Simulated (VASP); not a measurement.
Consider the following.

```yaml
crystal:
  lattice:
    - [4.58207, 0.00000, 0.00000]
    - [0.00000, 4.58207, 0.00000]
    - [0.00000, 0.00000, 9.25267]
  atoms:
    - { symbol: Te, position: [0.00000, 0.00000, 0.00000] }
    - { symbol: Te, position: [0.50000, 0.50000, 0.00000] }
    - { symbol: Te, position: [0.50000, 0.00000, 0.63358] }
    - { symbol: Te, position: [0.00000, 0.50000, 0.36642] }
    - { symbol: La, position: [0.50000, 0.00000, 0.27338] }
    - { symbol: La, position: [0.00000, 0.50000, 0.72662] }
```

The numbers are results of r2SCAN meta-GGA, VASP's PBE PAW potentials (set 64) (plane waves; VASP), not measurements. Numerical set-up: 400 eV cut-off, 6×6×3 Γ-centred mesh, first-order Methfessel-Paxton smearing of 0.10 eV, potentials Te La.

Unless said otherwise, spin-orbit coupling is left out, though it shifts the bands of the heavy elements here.

Problem. What does the run give for the energy per atom (σ→0), band gap (on the k-mesh) with the smallest direct gap where there is one?

Solution. 
```yaml
band gap (on the k-mesh): none (metal, semimetal or under 0.01 eV)
energy per atom (σ→0): -28.480 eV/atom
```

The structure comes from a measured LaTe2 entry (P4/nmm) of the Crystallography Open Database, whose conditions weren't checked. It was relaxed first. The start is the result of an earlier pass.
